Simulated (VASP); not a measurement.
```xyz
3
Lattice="-1.6021 1.6021 3.9081 1.6021 -1.6021 3.9081 1.6021 1.6021 -3.9081" Properties=species:S:1:pos:R:3 pbc="T T T"
Si     0.0220    -0.0256     5.1397
Si     0.0201     0.0411     2.6559
Mo    -0.0421    -0.0156     0.0206
```

The numbers are results of PBE GGA, VASP's PBE PAW potentials (set 64) (plane waves; VASP), not measurements. Settings: 300 eV cut-off, 7×7×9 Γ-centred mesh, Gaussian smearing of 0.050 eV, potentials Si Mo_sv.

At this cut-off the stress carries a Pulay error, which pulls relaxed volumes low.

Problem. Give the force on each atom (eV/Å).

Solution. 
```csv
atom,Fx,Fy,Fz
Si1,-0.388,0.228,1.221
Si2,-0.310,-0.453,-0.852
Mo3,0.698,0.225,-0.369
```

Problem. Give the stress tensor in GPa (positive for a compressed cell).

Solution. 
```
 4.02   0.16  -0.25
 0.16   4.28   0.74
-0.25   0.74   6.96
```
The pressure is its mean diagonal, 5.08 GPa.

The structure comes from a computed database's Si2Mo entry; how it stands against other phases isn't given here. The cell was not relaxed at this level, atoms are displaced from their ideal sites.
